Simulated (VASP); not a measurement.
Al on the Si site in a 216-atom supercell of Si (diamond). The numbers are results of PBE GGA, VASP's PBE PAW potentials (set 64) (plane waves; VASP), not measurements. Numerical set-up: PREC = Normal, LREAL = Auto, EDIFF = 1E-5, 400 eV cut-off, 1×1×1 Γ-centred mesh, Gaussian smearing of 0.050 eV, potentials Si Al.

The supercell is sampled at Γ alone, which is coarse: total energies, pressure and levels can be off, energies of defects by several tenths of an eV.

The cell is small, and no image-charge or alignment corrections are applied, so charged states are rough. Cells without a magnetic element ran without spin where the electron count is even or the host is a metal, so triplet states are missed.

```json
[
 {"charge q": "+1", "E(defect, q) − E(host) (eV)": "-3.096"},
 {"charge q": "0", "E(defect, q) − E(host) (eV)": "2.576"},
 {"charge q": "-1", "E(defect, q) − E(host) (eV)": "8.257"}
]
```

In the host supercell the valence-band maximum lies at 5.628 eV and the gap is 0.75 eV.

Question: With the elements' solids or diatomic molecules as reservoirs, the host's own from the same supercell (μ(Si) = -5.411 eV, μ(Al) = -3.751 eV), what is the formation energy of the neutral defect?

Answer: E_f = 2.576 − (-3.751) + (-5.411) = 0.92 eV.

Question: Where do the levels between neighbouring charge states lie, counted from the valence-band maximum?

Answer: With ε(q/q−1) = E(q−1) − E(q) − E_VBM: ε(+1/0) = 0.04 eV; ε(0/-1) = 0.05 eV. Within the error of this set-up both lie at the valence-band edge, as expected for a shallow acceptor, and their order and distance from the edge aren't resolved. The +1 state is no deep donor state: its holes sit in the host's valence band. Further states are not part of this set, so this doesn't settle which are stable.

Runs of the series that failed, ran out of time, didn't relax or are held back are left out.

The neutral cell ran spin-polarised with one unpaired electron, the charged cells without spin.
